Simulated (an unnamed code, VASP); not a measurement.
**Hf in two plane-wave programs**

One calculation is typed for both programs; each brings its own data sets and cutoff. How far apart do they land? The cell is taken from a series of runs on this material, whose earlier steps may have relaxed or scaled it; both programs get it as it stands.

Method: plane waves, with VASP 6.6.1 beside it; single point at LDA, in the unnamed code.

## Step 1: The starting structure

The structure is orthorhombic, space group Cmcm (No. 63). The conventional cell has a = 3.442 Å, b = 4.868 Å, c = 4.868 Å, α = 90.00°, β = 90.00°, γ = 90.00°. Hf has 6 Hf at 2.73 to 2.98 Å nearest.

As a file:

```
Hf
1.0
    -1.72096    1.72096    1.72096
     1.72096   -1.72096    1.72096
     3.44192    3.44192    0.00000
Hf
2
Direct
  0.87674 0.12326 0.00000
  0.62326 0.37674 0.50000
```

## Step 2: VASP: single point, LDA

With cell and atoms fixed, the geometry can't cause a difference; cores, projectors, grids and the points listed under the comparison can.

Lines of VASP's logs that name or quote its potential files are left out.

The input, INCAR:

```
SYSTEM = Hf
PREC = Accurate
ENCUT = 500
EDIFF = 1E-06
NELM = 120
ISMEAR = 1
SIGMA = 0.2
LREAL = .FALSE.
ALGO = Normal
GGA = PW92
NBANDS = 16
LASPH = .TRUE.
LORBIT = 11
LWAVE = .FALSE.
LCHARG = .FALSE.
ISIF = 2
GGA_COMPAT = .FALSE.
KPAR = 2
```

The input, POSCAR:

```
Hf
1.0
   -1.7209589871      1.7209589871      1.7209589871
    1.7209589871     -1.7209589871      1.7209589871
    3.4419179742      3.4419179742      0.0000000000
Hf
2
Direct
    0.8767361477      0.1232638523      0.0000000000
    0.6232638523      0.3767361477      0.5000000000
```

The input, KPOINTS:

```
Automatic mesh
0
Gamma
14 14 10
0 0 0
```

Potentials, in the order of the species: Hf_pv (LDA family, release 64).

Started as:

```sh
$ mpirun -np 2 vasp_std
```

Numbers of over 12 decimals in the logs are rounded to 6 here.

The log of the run:

```text
[banner, memory and clock lines left out]
running    2 mpi-ranks, on    1 nodes
 distrk:  each k-point on    1 cores,    2 groups
 distr:  one band on    1 cores,    1 groups

 POSCAR found type information on POSCAR Hf
 POSCAR found :  1 types and       2 ions
|                                                                             |
|               ----> ADVICE to this user running VASP <----                  |
|                                                                             |
|     You enforced a specific xc type in the INCAR file but a different       |
|     [... a line on the potential file left out ...]
|     I HOPE YOU KNOW WHAT YOU ARE DOING!                                     |
|                                                                             |

 LDA part: xc-table for (Slater(with rela. corr.)+PW92), standard interpolation
 POSCAR, INCAR and KPOINTS ok, starting setup
 FFT: planning ... GRIDC
 FFT: planning ... GRID_SOFT
 FFT: planning ... GRID
 WAVECAR not read
 entering main loop
       N       E                     dE             d eps       ncg     rms          rms(c)
DAV:   1     0.459203248428E+02    0.45920E+02   -0.10867E+04 10976   0.116E+03
DAV:   2    -0.199227479389E+02   -0.65843E+02   -0.64496E+02 14648   0.251E+02
DAV:   3    -0.213314624042E+02   -0.14087E+01   -0.14030E+01 14496   0.256E+01
DAV:   4    -0.213413709642E+02   -0.99086E-02   -0.99066E-02 13720   0.260E+00
DAV:   5    -0.213414903328E+02   -0.11937E-03   -0.11936E-03 14552   0.234E-01    0.611E+01
DAV:   6    -0.209104730251E+02    0.43102E+00   -0.38781E-01 12256   0.406E+00    0.360E+01
DAV:   7    -0.207658817450E+02    0.14459E+00   -0.57077E-01 12944   0.482E+00    0.184E+00
DAV:   8    -0.207579679796E+02    0.79138E-02   -0.40403E-02 12904   0.137E+00    0.176E-01
DAV:   9    -0.207580353825E+02   -0.67403E-04   -0.83019E-04 14864   0.209E-01    0.161E-01
DAV:  10    -0.207580319640E+02    0.34185E-05   -0.55339E-05 13176   0.500E-02    0.150E-01
DAV:  11    -0.207580291885E+02    0.27755E-05   -0.89044E-06 13000   0.194E-02    0.175E-02
DAV:  12    -0.207580291345E+02    0.54025E-07   -0.25816E-07  8560   0.355E-03
   1 F= -.20758029E+02 E0= -.20758063E+02  d E =0.101147E-03
```

From OUTCAR (step 2):

```text
ion  position               nearest neighbor table
   1  0.877  0.123  0.000-   2 2.73   2 2.73   2 3.21   2 3.21   2 3.21   2 3.21
   2  0.623  0.377  0.500-   1 2.73   1 2.73   1 3.21   1 3.21   1 3.21   1 3.21

  LATTYP: Found a base centered orthorhombic cell.
 ALAT       =     3.4419179742
 B/A-ratio  =     1.4142135624
 C/A-ratio  =     1.4142135624

 Subroutine GETGRP returns: Found  8 space group operations
 (whereof  4 operations were pure point group operations)

The static configuration has the point symmetry C_2v.
 The point group associated with its full space group is D_2h.

 Found    342 irreducible k-points:

   k-points           NKPTS =    342   k-points in BZ     NKDIM =    342   number of bands    NBANDS=     16

   dimension x,y,z NGX =    24 NGY =   24 NGZ =   36
   dimension x,y,z NGXF=    48 NGYF=   48 NGZF=   72

   ENCUT  =  500.0 eV  36.75 Ry    6.06 a.u.   5.43  5.43  8.87*2*pi/ulx,y,z

   NELECT =      20.0000    total number of electrons

 k-points in reciprocal lattice and weights: Automatic mesh
   0.00000000  0.00000000  0.00000000       0.001
   0.07142857  0.00000000  0.00000000       0.002
   0.14285714  0.00000000  0.00000000       0.002
   0.21428571  0.00000000  0.00000000       0.002
   0.28571429  0.00000000  0.00000000       0.002
   0.35714286  0.00000000  0.00000000       0.002
   0.42857143  0.00000000  0.00000000       0.002
   0.50000000  0.00000000  0.00000000       0.001
   0.07142857  0.07142857  0.00000000       0.001
[...]
-0.42857143  0.42857143  0.50000000       0.001
   0.50000000  0.50000000  0.50000000       0.001

 average (electrostatic) potential at core
       1 -36.7334       2 -36.7334

 E-fermi :   5.2627

 k-point     1 :       0.0000    0.0000    0.0000
  band No.  band energies     occupation
    ...
      6     -24.1202      2.00000
      7      -2.0862      2.00000
      8       1.6801      2.00000
      9       5.2092      1.43554
     10       5.2936      0.74231
     11       6.0487     -0.00000
     12       6.6979     -0.00000
     13       8.4955     -0.00000
     14       8.6718     -0.00000
     15       8.9175     -0.00000
    ...

 k-point     2 :       0.0714    0.0000    0.0000
  band No.  band energies     occupation
    ...
      5     -24.2029      2.00000
      6     -24.1246      2.00000
      7      -1.9293      2.00000
      8       1.8316      2.00000
      9       5.1523      1.79488
     10       5.3299      0.46518
     11       6.1849     -0.00000
     12       6.2236     -0.00000
     13       8.3559     -0.00000
     14       8.6470     -0.00000
    ...

 k-point     3 :       0.1429    0.0000    0.0000
  band No.  band energies     occupation
    ...
      6     -24.1376      2.00000
      7      -1.4809      2.00000
      8       2.2351      2.00000
      9       5.0108      2.07056
     10       5.2927      0.74925
     11       5.4158      0.03862
     12       6.5690     -0.00000
     13       8.0814     -0.00000
     14       8.5396     -0.00000
     15       8.6659     -0.00000
    ...

  Total        1.9373211      1.9373211     -1.6926721     -0.8933485     -0.0000000     -0.0000000
  in kB       76.1220795     76.1220795    -66.5092228    -35.1018433     -0.0000000     -0.0000000
  external PRESSURE =      28.5783121 kB  Pullay stress =       0.0000000 kB

  energy-cutoff  :      500.00
  volume of cell :       40.78
      direct lattice vectors                 reciprocal lattice vectors
    -1.720958987  1.720958987  1.720958987    -0.145267843  0.145267843  0.290535686
     1.720958987 -1.720958987  1.720958987     0.145267843 -0.145267843  0.290535686
     3.441917974  3.441917974  0.000000000     0.145267843  0.145267843  0.000000000

 POSITION                                       TOTAL-FORCE (eV/Angst)
 -----------------------------------------------------------------------------------
     -1.29669      1.29669      1.72096        -0.921116      0.921116      0.000000
      1.29669      2.14522      1.72096         0.921116     -0.921116      0.000000
 -----------------------------------------------------------------------------------
    total drift:                                0.000000      0.000000      0.000000

  FREE ENERGIE OF THE ION-ELECTRON SYSTEM (eV)
  ---------------------------------------------------
  free  energy   TOTEN  =       -20.7580291345 eV

  energy  without entropy=      -20.7581302820  energy(sigma->0) =      -20.75806285

 total charge
# of ion       s       p       d       tot
------------------------------------------
    1        0.426   6.356   1.818   8.599
    2        0.426   6.356   1.818   8.599
--------------------------------------------------
tot          0.851  12.711   3.636  17.199

[... 3 further parts left out ...]
```

Harder data sets than Hf_pv exist (the GW ones), and pressures, volumes and forces can shift noticeably with them.

## Step 3: unnamed code: single point, LDA

The unnamed code runs on its PAW soft_1 files.

The same cell, functional (in two slightly different forms), mesh and smearing now go to the unnamed code, which takes its cutoff from its data sets.

The input, input.yaml:

```yaml
crystal:
  lattice:
    - [-1.7209589871, 1.7209589871, 1.7209589871]
    - [1.7209589871, -1.7209589871, 1.7209589871]
    - [3.4419179742, 3.4419179742, 0.0]
  atoms:
    - { symbol: Hf, position: [-0.1232638523, 0.1232638523, 0.0] }
    - { symbol: Hf, position: [0.6232638523, 0.3767361477, 0.5] }
kpoints:
  mp_grid: { grid: [14, 14, 10] }
hamiltonian:
  xc: lda
  pseudopotentials: { kind: paw, paw: { folder: soft_1 }, xc_functional: pbe }
scf:
  occupations: { method: methfessel_paxton, width: 0.2 }
output:
  forces: true
  stress: true
  eigenvalues: true
```

Started as:

```sh
$ dft run input.yaml --threads 4 --pin off --max-ram 16384MiB --backend cpu --events-out ev --progress --plain --runs-dir out
```

The log of the run:

```text
Engine: dft, x86_64-unknown-linux-gnu
Pseudopotentials: kind: paw
Pseudopotential: Hf, paw, valence charge 26, recommended cutoff 420 eV (normal), soft_1/Hf.paw
Functional definition: SPW92
  exchange = slater_x
  correlation = pw_c
Crystal: 2 atoms, lattice volume = 40.776 Å³
Basis set: ecut = 420 eV, 773 PW (Γ)
Bands: 32, of which v1, the nominal top of the filled ones, is band 26 counted from 1 (25 counted from 0)
Symmetry: 8 space group operations
Space group: Cmcm (ITA 63), of the structure as read, at distance tolerance 3.4e-5 Å
k-points: 342 of 1960
Non-local potential: Hf, projectors of the file, l = 0: 3, l = 1: 2, l = 2: 2, l = 3: 3
PAW form: soft (Blöchl's): semilocal exchange-correlation on the pseudo side does not see the compensation charge
PAW frozen core: Hf, regenerated for the run's functional, and the local potential with it (the file was generated under x = pbe(κ = 0.804, μ = 0.219515), c = pbe(β = 0.066725))
PAW one-centre angular grid: Hf, 590 points (default); XC on 64 Gauss nodes
Initial density: superposition of atomic densities (chi_scale 0.1, normalization cell)
Initial wavefunctions: pseudopotential atomic-orbital guess
Functional: x = slater, c = lda
SCF iter   1: F=—  HF=-30954.549122 eV  |F-HF|=—  |Δ(HF+E_count)|=         —  Δρ=3.21e-2  dr2=4.43e-1  ethr=3.10e-3  ⟨swp⟩=5.7  Hψ=40086  notcnv=0
preconditioner: auto → Kerker (q_TF=auto, 2.841 Å⁻¹)  [metal: Δε(μ)=0.002 eV  Ē_g=17.022 eV  σ=0.200 eV  W_gap=0.01  n_scr=18 (ndim 8)  ℏωp=40.3 eV  f_vac=0.000  D(μ)=2.04/eV (n_scr^D=22)]
SCF iter   2: F=—  HF=-30954.435927 eV  |F-HF|=—  |Δ(HF+E_count)|=   1.13e-1  S|Δr|=    0.00e0  Δρ=1.85e-2  dr2=1.54e-1  ethr=8.51e-4  ⟨swp⟩=2.9  Hψ=21899  notcnv=0  defer=68
SCF iter   3: F=—  HF=-30954.394300 eV  |F-HF|=—  |Δ(HF+E_count)|=   4.16e-2  S|Δr|=    0.00e0  Δρ=8.02e-3  dr2=2.91e-2  ethr=2.97e-4  ⟨swp⟩=2.0  Hψ=17212  notcnv=0  defer=70
SCF iter   4: F=—  HF=-30954.367949 eV  |F-HF|=—  |Δ(HF+E_count)|=   2.64e-2  S|Δr|=    0.00e0  Δρ=3.21e-3  dr2=2.19e-3  ethr=5.60e-5  ⟨swp⟩=2.2  Hψ=19984  notcnv=0  defer=70
SCF iter   5: F=—  HF=-30954.368733 eV  |F-HF|=—  |Δ(HF+E_count)|=   7.84e-4  S|Δr|=    0.00e0  Δρ=5.54e-4  dr2=1.03e-4  ethr=4.21e-6  ⟨swp⟩=3.1  Hψ=20305  notcnv=0  defer=71
SCF iter   6: F=—  HF=-30954.368860 eV  |F-HF|=—  |Δ(HF+E_count)|=   1.27e-4  S|Δr|=    0.00e0  Δρ=1.43e-4  dr2=7.61e-6  ethr=1.98e-7  ⟨swp⟩=3.1  Hψ=21170  notcnv=0  defer=71
SCF iter   7: F=—  HF=-30954.368867 eV  |F-HF|=—  |Δ(HF+E_count)|=   6.15e-6  S|Δr|=    0.00e0  Δρ=3.51e-5  dr2=5.11e-7  ethr=1.46e-8  ⟨swp⟩=3.4  Hψ=22856  notcnv=0  defer=178
SCF iter   8: F=-30954.368867 eV  HF=-30954.368867 eV  |F-HF|=8.39e-9  |Δ(HF+E_count)|=   1.54e-7  S|Δr|=    0.00e0  Δρ=8.54e-6  dr2=1.99e-8  ethr=1.00e-12  ⟨swp⟩=6.2  Hψ=119714  notcnv=0
SCF 1 converged in 8 iterations: F = -30954.368867 eV  dr2 = 1.99e-8
  Residual-converged pass: ⟨swp⟩=1.0  Hψ=12337  notcnv=0  max |occ|·‖R‖ = 4.7e-6 eV (tolerance 6.7e-6 eV)  dr2=1.99e-8  dr2_onsite=1.86e-8  max |Δocc| = 3.5e-13
  greatest PAW one-centre occupation: 0.998 electrons in one spin orbital (limit 2), on the Hf atom at site 1 (counted from 0), in its partial waves of l = 3
SCF converged after 8 iterations
Stability not checked: this state was not tested for a lower state beside it, because cold or Methfessel-Paxton smearing, or corrected tetrahedra, fill the levels in a way that the test cannot read (fill_not_monotonic; see scf.lower_state_search)
Free energy (F): -30954.368867 eV
Harris-Foulkes:  -30954.368867 eV  (|F-HF|=8.39e-9)
Internal energy: -30954.369055 eV  (E = F + TS)
E sigma→0 (E₀):  -30954.368914 eV
Entropy (-TS):   0.000188 eV (0.094 meV/atom)
Fermi energy:    19.554127 eV
--- Per-component energies (eV) ---
  E_band       = 69.722312
  E_kinetic    = 830.664873
  E_local      = -12280.083395  (includes V_loc(G=0)·N_el)
  E_nonlocal   = 141.217997
  E_hartree    = 6012.171177
  E_xc         = -532.606485
  E_vxc        = -514.815462  (∫ρ·V_xc dr)
  E_paw        = -14906.923689  (= ΣΔE_a)
  E_vpaw       = -131.596393  (= ΣTr[D̂ρ^β])
  E_aug_tail   = 0.000221  (compensation charges beyond the density's cutoff)
  E_ewald      = -10223.723931
  E_core_change = 4.914176  (= ΣΔE_core)
  E_smearing   = 0.000188  (= −TS)
  E_closure    = 0.000000  (closes the sum)
  Σ components = -30954.368867   (vs F -30954.368867, Δ=0.00e0)
--- Forces (eV/Å), atoms counted from 1 ---
  atom   1  Hf    -0.93691420     0.93691420     0.00000000
  atom   2  Hf     0.93691420    -0.93691420     0.00000000
  max |Σ_I F_I| component: 0.00e0 eV/Å
--- Stress (GPa, compression-positive) ---
        7.694945      -3.331925       0.000000
       -3.331925       7.694945       0.000000
        0.000000      -0.000000      -6.710917
  P = ⅓ Tr σ = 2.8930 GPa (28.930 kbar)
--- Band table (eV; the first three rows and the last of 342) ---
  k-point 0: bands = [... 22 lower, 12.1618, 15.9533, 19.4997, 19.5826, 20.3453, 20.9627, 22.7673, 22.9466, ... 2 higher]
  k-point 1: bands = [... 22 lower, 12.2687, 15.8965, 19.4407, 19.5139, 20.2580, 20.8572, 22.6587, 23.0834, ... 2 higher]
  k-point 2: bands = [... 22 lower, 12.5794, 15.7189, 19.2989, 19.3511, 20.0376, 20.5217, 22.5605, 23.4210, ... 2 higher]
  k-point 341: bands = [... 22 lower, 15.9572, 15.9572, 18.5832, 18.5832, 21.1330, 21.1330, 22.7603, 22.7603, ... 2 higher]
```

The job ended after 8 s (4 threads of Intel Xeon Platinum 8259CL at 2.50GHz (Skylake/Cascade Lake), shared host; peak memory 0.64 GiB).

The run ends at a pressure of 2.89 GPa, with forces up to 1.3 eV/Å.

## Step 4: Comparison

Known differences besides the PAW data sets themselves: the data sets differ in valence electrons: 52 a cell in the unnamed code, 20 in VASP; the data sets hold 52 valence electrons in the unnamed code (PAW soft_1 files) and 20 in VASP; the cutoff is 420 eV in the unnamed code and 500 eV in VASP; the unnamed code makes its cores anew for this functional, VASP keeps those of its LDA data sets. Total energies have different zeros and are not compared.

Both answers:

```tsv
quantity	unnamed code	VASP	difference
pressure (GPa)	2.89	2.86	+0.04
```

Forces (eV/Å; atoms numbered as in POSCAR):

```tsv
atom	unnamed code x, y, z	VASP x, y, z
Hf1	-0.937, 0.937, 0.000	-0.921, 0.921, 0.000
Hf2	0.937, -0.937, 0.000	0.921, -0.921, 0.000
```

The forces differ by 13 meV/Å r.m.s., which is 1.7 % of the r.m.s. force of 0.75 eV/Å (both taken over all components).

## Step 5: VASP: single point, LDA

A single point gives forces, pressure and levels at one fixed geometry, so differences don't come from the geometry; what else differs is listed under the comparison.

Changes to INCAR since step 2:

```diff
@@ -10,3 +10,3 @@
 GGA = PW92
-NBANDS = 16
+NBANDS = 26
 LASPH = .TRUE.
```

The input, POSCAR:

```
Hf
1.0
   -1.7209589871      1.7209589871      1.7209589871
    0.0000000000     -3.4419179742      3.4419179742
    5.1628769613      1.7209589871      1.7209589871
Hf
4
Direct
    0.0000000000      0.0000000000      0.0000000000
    0.7500000000      0.5000000000      0.2500000000
    0.5000000000      0.0000000000      0.5000000000
    0.2500000000      0.5000000000      0.7500000000
```

The input, KPOINTS:

```
Automatic mesh
0
Gamma
14 10 8
0 0 0
```

Started as:

```sh
$ mpirun -np 2 vasp_std
```

The log of the run:

```text
[banner, memory and clock lines left out]
running    2 mpi-ranks, on    1 nodes
[...]
[... a notice as in an earlier step ...]

 LDA part: xc-table for (Slater(with rela. corr.)+PW92), standard interpolation
 POSCAR, INCAR and KPOINTS ok, starting setup
[...]
entering main loop
       N       E                     dE             d eps       ncg     rms          rms(c)
DAV:   1     0.145026834579E+03    0.14503E+03   -0.22173E+04 18312   0.144E+03
DAV:   2    -0.353104897003E+02   -0.18034E+03   -0.17688E+03 21428   0.339E+02
DAV:   3    -0.432021884935E+02   -0.78917E+01   -0.76167E+01 24174   0.437E+01
DAV:   4    -0.433773186892E+02   -0.17513E+00   -0.17308E+00 21380   0.628E+00
[...]
DAV:  10    -0.421558105875E+02   -0.11150E-05   -0.23564E-04 21754   0.981E-02    0.420E-01
DAV:  11    -0.421557816120E+02    0.28976E-04   -0.63762E-05 19666   0.486E-02    0.828E-03
DAV:  12    -0.421557817901E+02   -0.17814E-06   -0.29100E-06 19442   0.102E-02
   1 F= -.42155782E+02 E0= -.42157347E+02  d E =0.469582E-02
```

Parts of OUTCAR (step 5):

```text
  Total        0.0123757      0.0169505      0.0169505     -0.0147252      0.0061759     -0.0147252
  in kB        0.2431352      0.3330128      0.3330128     -0.2892954      0.1213327     -0.2892954
  external PRESSURE =       0.3030536 kB  Pullay stress =       0.0000000 kB

 POSITION                                       TOTAL-FORCE (eV/Angst)
 -----------------------------------------------------------------------------------
      0.00000      0.00000      0.00000        -0.000000      0.000000     -0.000000
      0.00000      0.00000      3.44192         0.000000     -0.000000     -0.000000
      1.72096      1.72096      1.72096         0.000000      0.000000      0.000000
      3.44192      0.00000      3.44192        -0.000000     -0.000000      0.000000
 -----------------------------------------------------------------------------------
    total drift:                               -0.000000      0.000000      0.000000

  FREE ENERGIE OF THE ION-ELECTRON SYSTEM (eV)
  ---------------------------------------------------
  free  energy   TOTEN  =       -42.1557817901 eV

  energy  without entropy=      -42.1604776085  energy(sigma->0) =      -42.15734706

[... 3 further parts left out ...]
[key lines of the parts left out:]
E-fermi :   5.0980
```

The run ends at a pressure of 0.03 GPa.

## Step 6: unnamed code: single point, LDA

The same cell, functional (in two slightly different forms), mesh and smearing now go to the unnamed code, which takes its cutoff from its data sets.

The cell is taken from a series of runs on this material, whose earlier steps may have relaxed or scaled it; both programs get it as it stands.

input.yaml, the sections that differ from step 3:

```yaml
crystal:
  lattice:
    - [-1.7209589871, 1.7209589871, 1.7209589871]
    - [0.0, -3.4419179742, 3.4419179742]
    - [5.1628769613, 1.7209589871, 1.7209589871]
  atoms:
    - { symbol: Hf, position: [0.0, 0.0, 0.0] }
    - { symbol: Hf, position: [0.75, 0.5, 0.25] }
    - { symbol: Hf, position: [0.5, 0.0, 0.5] }
    - { symbol: Hf, position: [0.25, 0.5, 0.75] }
kpoints:
  mp_grid: { grid: [14, 10, 8] }
# hamiltonian, scf, output: as in step 3
```

Started as:

```sh
$ dft run input.yaml --threads 4 --pin off --max-ram 16384MiB --backend cpu --events-out ev --progress --plain --runs-dir out
```

The log of the run:

```text
[...]
Crystal: 4 atoms, lattice volume = 81.551 Å³
Basis set: ecut = 420 eV, 1565 PW (Γ)
Bands: 63, of which v1, the nominal top of the filled ones, is band 52 counted from 1 (51 counted from 0)
Symmetry: 16 space group operations
[...]
k-points: 348 of 1120
[...]
k-point 0: bands = [... 48 lower, 18.6175, 18.6175, 18.6682, 19.4016, 19.4016, 20.8953, 20.8955, 20.8957, ... 7 higher]
  k-point 1: bands = [... 48 lower, 18.5978, 18.6888, 18.7896, 19.3511, 19.3955, 20.8114, 20.8247, 20.8484, ... 7 higher]
  k-point 2: bands = [... 48 lower, 18.7289, 18.7311, 19.1001, 19.1157, 19.4742, 20.3945, 20.6201, 20.6908, ... 7 higher]
  k-point 347: bands = [... 48 lower, 18.1167, 18.1167, 18.6683, 18.6683, 20.9812, 20.9812, 21.1521, 21.1521, ... 7 higher]
[key lines of the parts left out:]
SCF converged after 8 iterations
Free energy (F): -61909.388726 eV
Fermi energy:    19.385271 eV
P = ⅓ Tr σ = 0.0165 GPa (0.165 kbar)
```

Elapsed: 31 s, on 4 threads of Intel Xeon Platinum 8259CL at 2.50GHz (Skylake/Cascade Lake), shared host; peak memory 1.4 GiB.

The run ends at a pressure of 0.02 GPa.

(Continued in part 2 of 2.)

[Lines on the potential files, build, host, timing and source positions are cut from VASP's logs without a mark.]

[Logs are printed without paths, hosts, clocks, repeated set-up lines and the standing remarks that a program may print on its own settings, such as how far it seeks lower states.]

[Hosts, paths, dates, database ids (printed as entryN), source tags and the programs' standing remarks are cut or masked in the printed files.]
